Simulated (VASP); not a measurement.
# YTe2 (Fm-3m) in VASP: further runs

YTe2 is run at these levels: PBEsol; tasks: single point.

Everything below comes from runs of VASP 6.6.1. Logs are shortened: lines on timing, memory, paths and dates and some standing lists are left out, and cuts for length are marked.

### 1 The cell of the first run

Symmetry: Fm-3m, No. 225, cubic system. The conventional cell has a = 7.289 Å, b = 7.289 Å, c = 7.289 Å, α = 90.00°, β = 90.00°, γ = 90.00°. Y (site symmetry m-3m) has 8 Te at 3.16 Å within 4.2 Å. Te (site symmetry -43m) has 4 Y at 3.16 Å and 6 Te at 3.64 Å within 4.2 Å.

### 2 Single point, PBEsol (32.27 Å³/atom)

The input, INCAR:

```
PREC = Accurate
ENCUT = 520
EDIFF = 1E-6
ISMEAR = 0
SIGMA = 0.05
LREAL = F
LASPH = T
NELM = 80
ALGO = Normal
ISIF = 2
LWAVE = F
LCHARG = F
GGA = PS
NBANDS = 18
```

The input, KPOINTS:

```
Automatic mesh
0
Gamma
  8 8 8
```

The input, POSCAR:

```
YTe2
1.0
    0.0000000000      3.6443605492      3.6443605492
    3.6443605492      0.0000000000      3.6443605492
    3.6443605492      3.6443605492      0.0000000000
Y Te
1 2
Direct
    0.0000000000      0.0000000000      0.0000000000
    0.2500000000      0.2500000000      0.2500000000
    0.7500000000      0.7500000000      0.7500000000
```

Potentials or basis: VASP PAW PBE potentials, release 64 (Y_sv, Te).

The run is started by

```sh
cat potpaw_PBE.64/Y_sv/POTCAR potpaw_PBE.64/Te/POTCAR > POTCAR
mpirun -np 1 vasp_std > vasp.out
```

OUTCAR:

```text
PREC = Accurate
   ENCUT = 520
   EDIFF = 1E-6
   ISMEAR = 0
   LREAL = F
   LASPH = T
   NELM = 80
   ISIF = 2
   GGA = PS

 ion  position               nearest neighbor table
   1  0.000  0.000  0.000-   3 3.16   3 3.16   3 3.16   2 3.16   3 3.16   2 3.16   2 3.16   2 3.16

   2  0.250  0.250  0.250-   1 3.16   1 3.16   1 3.16   1 3.16   3 3.64   3 3.64   3 3.64   3 3.64
                             3 3.64   3 3.64
   3  0.750  0.750  0.750-   1 3.16   1 3.16   1 3.16   1 3.16   2 3.64   2 3.64   2 3.64   2 3.64
                             2 3.64   2 3.64

  LATTYP: Found a face centered cubic cell.
 ALAT       =     7.2887210984

  Lattice vectors:

 A1 = (   0.0000000000,   3.6443605492,   3.6443605492)
 A2 = (   3.6443605492,   0.0000000000,   3.6443605492)
 A3 = (   3.6443605492,   3.6443605492,   0.0000000000)

Analysis of symmetry for initial positions (statically):
=====================================================================
 Subroutine PRICEL returns:
 Original cell was already a primitive cell.

 Routine SETGRP: Setting up the symmetry group for a
 face centered cubic supercell.

 Subroutine GETGRP returns: Found 48 space group operations
 (whereof 48 operations were pure point group operations)
 out of a pool of 48 trial point group operations.

The static configuration has the point symmetry O_h .

Analysis of symmetry for dynamics (positions and initial velocities):
=====================================================================
 Subroutine PRICEL returns:
 Original cell was already a primitive cell.

 Routine SETGRP: Setting up the symmetry group for a
 face centered cubic supercell.

 Subroutine GETGRP returns: Found 48 space group operations
 (whereof 48 operations were pure point group operations)
 out of a pool of 48 trial point group operations.

The dynamic configuration has the point symmetry O_h .

 Subroutine INISYM returns: Found 48 space group operations
 (whereof 48 operations are pure point group operations),
 and found     1 'primitive' translations

----------------------------------------------------------------------------------------

                                     Primitive cell

[... 80 lines left out ...]
   NGX,Y,Z   is equivalent  to a cutoff of  12.90, 12.90, 12.90 a.u.
   NGXF,Y,Z  is equivalent  to a cutoff of  25.81, 25.81, 25.81 a.u.
 SYSTEM =  unknown system
   PREC   = accura    normal or accurate (medium, high low for compatibility)
   ISTART =      0    job   : 0-new  1-cont  2-samecut
   ICHARG =      2    charge: 1-file 2-atom 10-const
   ISPIN  =      1    spin polarized calculation?
   LNONCOLLINEAR =      F non collinear calculations
   LSORBIT =      F    spin-orbit coupling
   LASPH  =      T    aspherical Exc in radial PAW
   ENCUT  =  520.0 eV  38.22 Ry    6.18 a.u.   9.58  9.58  9.58*2*pi/ulx,y,z
   NELM   =     80;   NELMIN=  2; NELMDL= -5     # of ELM steps
   EDIFF  = 0.1E-05   stopping-criterion for ELM
   LREAL  =      F    real-space projection
[... 7 lines left out ...]
   TEBEG  =    0.0;   TEEND  =   0.0 temperature during run
   PSTRESS=    0.0 pullay stress
   NELECT =      23.0000    total number of electrons
   NUPDOWN=      -1.0000    fix difference up-down
   EMIN   =  10.00;   EMAX   =-10.00  energy-range for DOS
   EFERMI =   0.00;   METHOD = LEGACY
   ISMEAR =     0;   SIGMA  =   0.05  broadening in eV -4-tet -1-fermi 0-gaus
   EFERMI_NEDOS =   21; number of points for ismear=-14 and -15
   IALGO  =     38    algorithm
   IMIX   =      4    mixing-type and parameters
     AMIX     =   0.40;   BMIX     =  1.00
     AMIX_MAG =   1.60;   BMIX_MAG =  1.00
  volume/ion in A,a.u.               =      32.27       217.76
  Fermi-wavevector in a.u.,A,eV,Ry     =   1.013957  1.916100 13.988263  1.028108
  Thomas-Fermi vector in A             =   2.147156
   LORBIT       =      0    0 simple, 1 ext, 2 COOP (PROOUT), +10 PAW based schemes
   GGA     = PS    functional components
   LHFCALC =     F    Hartree Fock is set to
   AEXX    =    0.0000 exact exchange contribution
   IVDW    =     0    specifies the selected vdW correction
   LEPSILON=     F    determine dielectric tensor
   LRPA    =     F    only Hartree local field effects (RPA)
 non-spin polarized calculation
 Gauss-broadening in eV      SIGMA  =   0.05
  energy-cutoff  :      520.00
  volume of cell :       96.80
 maximum number of plane-waves:      2646
 NGX is ok and might be reduce to    40
   NGX = 19   NGY = 19   NGZ = 19

 number of electron      23.0000001 magnetization

 Free energy of the ion-electron system (eV)
  ---------------------------------------------------
  ext. energy  EPLUGINS =         0.00000000
  ---------------------------------------------------
  free energy    TOTEN  =       -16.80473034 eV

  energy without entropy =      -16.80396085  energy(sigma->0) =      -16.80434559

 E-fermi :   4.7530     XC(G=0):  -9.3376

 val. band max:        4.6797888128   @ k =   0.5000   0.2500   0.0000
 cond. band min:       4.7912845786   @ k =   0.2500   0.2500   0.0000
 fundamental gap:      0.1114957658
 Fermi energy:         4.7529567213

 k-point     1 :       0.0000    0.0000    0.0000
  band No.  band energies     occupation
      1     -37.8771      2.00000
      2     -17.8913      2.00000
      3     -17.8913      2.00000
      4     -17.8913      2.00000
      5      -7.0428      2.00000
      6      -4.3972      2.00000
[... 481 lines left out ...]
      5      -5.8185      2.00000
      6      -5.6819      2.00000
[... 10 lines left out ...]
     17       9.3161      0.00000
     18      10.4257      0.00000

 [... further k-points ...]

------------------------ aborting loop because EDIFF is reached ----------------------------------------

  FORCE on cell =-STRESS in cart. coord.  units (eV):
  Direction    XX          YY          ZZ          XY          YZ          ZX
  --------------------------------------------------------------------------------------
  -------------------------------------------------------------------------------------
  Total        0.0259900      0.0259900      0.0259900      0.0000000      0.0000000     -0.0000000
  in kB        0.4301533      0.4301533      0.4301533      0.0000000      0.0000000     -0.0000000
  external PRESSURE =       0.4301533 kB  Pullay stress =       0.0000000 kB

 VOLUME and BASIS-vectors are now :
 -----------------------------------------------------------------------------
  energy-cutoff  :      520.00
  volume of cell :       96.80
      direct lattice vectors                 reciprocal lattice vectors
     0.000000000  3.644360549  3.644360549    -0.137198280  0.137198280  0.137198280
     3.644360549  0.000000000  3.644360549     0.137198280 -0.137198280  0.137198280
     3.644360549  3.644360549  0.000000000     0.137198280  0.137198280 -0.137198280

 POSITION                                       TOTAL-FORCE (eV/Angst)
 -----------------------------------------------------------------------------------
      0.00000      0.00000      0.00000        -0.000000     -0.000000     -0.000000
      1.82218      1.82218      1.82218        -0.000000     -0.000000     -0.000000
      5.46654      5.46654      5.46654         0.000000      0.000000      0.000000
 -----------------------------------------------------------------------------------
    total drift:                               -0.000000      0.000000      0.000000

  FREE ENERGIE OF THE ION-ELECTRON SYSTEM (eV)
  ---------------------------------------------------
  free  energy   TOTEN  =       -16.8047303413 eV

  energy  without entropy=      -16.8039608480  energy(sigma->0) =      -16.80434559
```

stdout:

```text
POSCAR found type information on POSCAR Y Te
 POSCAR found :  2 types and       3 ions
 scaLAPACK will be used
 -----------------------------------------------------------------------------
|                                                                             |
|                                                                             |
|     You enforced a specific xc type in the INCAR file but a different       |
|     I HOPE YOU KNOW WHAT YOU ARE DOING!                                     |
|                                                                             |
 -----------------------------------------------------------------------------

 LDA part: xc-table for (Slater+PW92), standard interpolation
 POSCAR, INCAR and KPOINTS ok, starting setup
 FFT: planning ... GRIDC
 FFT: planning ... GRID_SOFT
 FFT: planning ... GRID
 WAVECAR not read
 entering main loop
```

It took 31 s on 1 thread of Intel Xeon 6975P-C (Granite Rapids), shared host; peak memory 0.27 GiB.

Results:

* Free energy: -16.8047 eV
* Pressure: 0.0 GPa
* Band gap on the k mesh: zero (an odd number of electrons rules out a gap without spin polarisation)

Caveat: the PAW data sets were made with another functional, which shifts forces and pressure a little; spin-orbit coupling is left out, which moves the levels of the heavy elements; an odd number of electrons without spin polarisation forces a metal; a magnetic or distorted state may lie lower.

### 3 Single point, PBEsol

This run uses another cell than the first one, of 32.55 Å³/atom.

The input, INCAR:

```
  PREC = Accurate
  ENCUT = 520
  EDIFF = 1E-7
  ISMEAR = 0
  SIGMA = 0.05
  LREAL = F
  LASPH = T
  NELM = 60
  ALGO = Normal
  ISIF = 2
  LWAVE = F
  LCHARG = F
  GGA = PS
  NBANDS = 18
```

KPOINTS is that of step 2.

The input, POSCAR:

```
YTe2
1.0
    0.0000000000      3.6548235031      3.6548235031
    3.6548235031      0.0000000000      3.6548235031
    3.6548235031      3.6548235031      0.0000000000
Y Te
1 2
Direct
    0.0000000000      0.0000000000      0.0000000000
    0.2500000000      0.2500000000      0.2500000000
    0.7500000000      0.7500000000      0.7500000000
```

Potentials or basis: VASP PAW PBE potentials, release 64 (Y_sv, Te).

The run is started by

```sh
cat potpaw_PBE.64/Y_sv/POTCAR potpaw_PBE.64/Te/POTCAR > POTCAR
mpirun -np 1 vasp_std > vasp.out
```

OUTCAR:

```text
PREC = Accurate
   ENCUT = 520
   EDIFF = 1E-7
   ISMEAR = 0
   LREAL = F
   LASPH = T
   NELM = 60
   ISIF = 2
   GGA = PS

 ion  position               nearest neighbor table
   1  0.000  0.000  0.000-   2 3.17   3 3.17   3 3.17   3 3.17   3 3.17   2 3.17   2 3.17   2 3.17

   2  0.250  0.250  0.250-   1 3.17   1 3.17   1 3.17   1 3.17   3 3.65   3 3.65   3 3.65   3 3.65
                             3 3.65   3 3.65
   3  0.750  0.750  0.750-   1 3.17   1 3.17   1 3.17   1 3.17   2 3.65   2 3.65   2 3.65   2 3.65
                             2 3.65   2 3.65

  LATTYP: Found a face centered cubic cell.
 ALAT       =     7.3096470062

  Lattice vectors:

 A1 = (   0.0000000000,   3.6548235031,   3.6548235031)
 A2 = (   3.6548235031,   0.0000000000,   3.6548235031)
 A3 = (   3.6548235031,   3.6548235031,   0.0000000000)

Analysis of symmetry for initial positions (statically):
=====================================================================
 Subroutine PRICEL returns:
 Original cell was already a primitive cell.

 Routine SETGRP: Setting up the symmetry group for a
 face centered cubic supercell.

 Subroutine GETGRP returns: Found 48 space group operations
 (whereof 48 operations were pure point group operations)
 out of a pool of 48 trial point group operations.

The static configuration has the point symmetry O_h .

Analysis of symmetry for dynamics (positions and initial velocities):
=====================================================================
 Subroutine PRICEL returns:
 Original cell was already a primitive cell.

 Routine SETGRP: Setting up the symmetry group for a
 face centered cubic supercell.

 Subroutine GETGRP returns: Found 48 space group operations
 (whereof 48 operations were pure point group operations)
 out of a pool of 48 trial point group operations.
[... 119 lines left out ...]
   EFERMI_NEDOS =   21; number of points for ismear=-14 and -15
   IALGO  =     38    algorithm
   IMIX   =      4    mixing-type and parameters
     AMIX     =   0.40;   BMIX     =  1.00
     AMIX_MAG =   1.60;   BMIX_MAG =  1.00
  volume/ion in A,a.u.               =      32.55       219.64
  Fermi-wavevector in a.u.,A,eV,Ry     =   1.011054  1.910615 13.908287  1.022230
  Thomas-Fermi vector in A             =   2.144080
   LORBIT       =      0    0 simple, 1 ext, 2 COOP (PROOUT), +10 PAW based schemes
   GGA     = PS    functional components
   LHFCALC =     F    Hartree Fock is set to
   AEXX    =    0.0000 exact exchange contribution
   IVDW    =     0    specifies the selected vdW correction
   LEPSILON=     F    determine dielectric tensor
   LRPA    =     F    only Hartree local field effects (RPA)
 non-spin polarized calculation
 Gauss-broadening in eV      SIGMA  =   0.05
  energy-cutoff  :      520.00
  volume of cell :       97.64
 maximum number of plane-waves:      2685
 NGX is ok and might be reduce to    40
   NGX = 19   NGY = 19   NGZ = 19

 number of electron      23.0000001 magnetization

 Free energy of the ion-electron system (eV)
  ---------------------------------------------------
  ext. energy  EPLUGINS =         0.00000000
  ---------------------------------------------------
  free energy    TOTEN  =       -16.80382903 eV

  energy without entropy =      -16.80303325  energy(sigma->0) =      -16.80343114

 E-fermi :   4.6662     XC(G=0):  -9.3009

 val. band max:        4.5947084005   @ k =   0.5000   0.2500   0.0000
 cond. band min:       4.7041027707   @ k =   0.2500   0.2500   0.0000
 fundamental gap:      0.1093943702
 Fermi energy:         4.6662436950

 k-point     1 :       0.0000    0.0000    0.0000
  band No.  band energies     occupation
      1     -37.9880      2.00000
      2     -17.9971      2.00000
      3     -17.9971      2.00000
      4     -17.9971      2.00000
      5      -7.0819      2.00000
      6      -4.4827      2.00000
[... 481 lines left out ...]
      5      -5.8765      2.00000
      6      -5.7443      2.00000
[... 10 lines left out ...]
     17       9.2021      0.00000
     18      10.2990      0.00000

 [... further k-points ...]

------------------------ aborting loop because EDIFF is reached ----------------------------------------

  FORCE on cell =-STRESS in cart. coord.  units (eV):
  Direction    XX          YY          ZZ          XY          YZ          ZX
  --------------------------------------------------------------------------------------
  -------------------------------------------------------------------------------------
  Total       -0.2439578     -0.2439578     -0.2439578     -0.0000000      0.0000000      0.0000000
  in kB       -4.0030960     -4.0030960     -4.0030960     -0.0000000      0.0000000      0.0000000
  external PRESSURE =      -4.0030960 kB  Pullay stress =       0.0000000 kB

 VOLUME and BASIS-vectors are now :
 -----------------------------------------------------------------------------
  energy-cutoff  :      520.00
  volume of cell :       97.64
      direct lattice vectors                 reciprocal lattice vectors
     0.000000000  3.654823503  3.654823503    -0.136805512  0.136805512  0.136805512
     3.654823503  0.000000000  3.654823503     0.136805512 -0.136805512  0.136805512
     3.654823503  3.654823503  0.000000000     0.136805512  0.136805512 -0.136805512

 POSITION                                       TOTAL-FORCE (eV/Angst)
 -----------------------------------------------------------------------------------
      0.00000      0.00000      0.00000         0.000000      0.000000      0.000000
      1.82741      1.82741      1.82741        -0.000000     -0.000000     -0.000000
      5.48224      5.48224      5.48224         0.000000      0.000000      0.000000
 -----------------------------------------------------------------------------------
    total drift:                               -0.000000      0.000000      0.000000

  FREE ENERGIE OF THE ION-ELECTRON SYSTEM (eV)
  ---------------------------------------------------
  free  energy   TOTEN  =       -16.8038290293 eV

  energy  without entropy=      -16.8030332494  energy(sigma->0) =      -16.80343114
```

It took 32 s on 1 thread of Intel Xeon 6975P-C (Granite Rapids), shared host; peak memory 0.27 GiB.

What came out:

```yaml
Free_energy: -16.8038 eV
Pressure: -0.4 GPa
Band_gap_on_the_k_mesh: zero (an odd number of electrons rules out a gap without spin polarisation)
```

Caveat: the PAW data sets were made with another functional, which shifts forces and pressure a little; spin-orbit coupling is left out, which moves the levels of the heavy elements; an odd number of electrons without spin polarisation forces a metal; a magnetic or distorted state may lie lower.

### 4 Single point, PBEsol (32.91 Å³/atom)

This run uses another cell than the first one, of 32.91 Å³/atom.

The input, INCAR:

```
SYSTEM = YTe2
PREC = Accurate
ENCUT = 520
EDIFF = 1E-6
ISMEAR = 0
SIGMA = 0.05
LREAL = .False.
LASPH = .True.
NELM = 80
ALGO = Normal
ISIF = 2
LWAVE = .False.
LCHARG = .True.
GGA = PS
LELF = .True.
LVHAR = .True.
NBANDS = 18
```

The input, KPOINTS:

```
regular mesh
0
Gamma
  8 8 8
  0 0 0
```

The input, POSCAR:

```
YTe2
1.0
    0.0000000000      3.6684960906      3.6684960906
    3.6684960906      0.0000000000      3.6684960906
    3.6684960906      3.6684960906      0.0000000000
Y Te
1 2
Direct
    0.0000000000      0.0000000000      0.0000000000
    0.2500000000      0.2500000000      0.2500000000
    0.7500000000      0.7500000000      0.7500000000
```

The run is started by

```sh
cat potpaw_PBE.64/Y_sv/POTCAR potpaw_PBE.64/Te/POTCAR > POTCAR
mpirun -np 1 vasp_std > vasp.out
```

Run time: 38 s. Hardware: 1 thread of Intel Xeon 6975P-C (Granite Rapids), shared host; peak memory 0.27 GiB.

It converged, with:

* Free energy: -16.7992 eV
* Pressure: -1.0 GPa
* Band gap on the k mesh: zero (an odd number of electrons rules out a gap without spin polarisation)

Levels at points of the mesh, in eV from the Fermi level:
```
           k point  band 8  band 9  band 10  band 11  band 12  band 13  band 14  band 15
(0.00, 0.00, 0.00)   -3.33   -3.33     0.17     0.17     0.17     1.57     1.57     3.99
(0.50, 0.00, 0.00)   -2.57   -2.33    -1.80    -1.63    -1.63     2.00     2.00     3.22
(0.50, 0.50, 0.00)   -3.19   -3.19    -0.36    -0.36     1.05     1.41     2.45     3.31
```

Caveat: the PAW data sets were made with another functional, which shifts forces and pressure a little; spin-orbit coupling is left out, which moves the levels of the heavy elements; an odd number of electrons without spin polarisation forces a metal; a magnetic or distorted state may lie lower.

### 5 The runs side by side

| cell | gap on the mesh (eV) | pressure (GPa) |
| --- | --- | --- |
| a = 5.154 Å, angles 60.0°, 3 atoms | none | 0.0 |
| a = 5.169 Å, angles 60.0°, 3 atoms | none | -0.4 |
| a = 5.188 Å, angles 60.0°, 3 atoms | none | -1.0 |

Alike in all rows: task single point; level PBEsol; potentials or basis VASP PAW PBE potentials, release 64 (Y_sv, Te); no spin polarisation; k mesh 8 × 8 × 8; cutoff (eV) 520; smearing gaussian 0.05 eV.

Caveats: the PAW data sets were made with another functional, which shifts forces and pressure a little; spin-orbit coupling is left out, which moves the levels of the heavy elements; an odd number of electrons without spin polarisation forces a metal; a magnetic or distorted state may lie lower.

Absolute energies hang on the potentials; compare differences alone.

The gap in the log of VASP goes by the Fermi energy; the results here count the filled bands.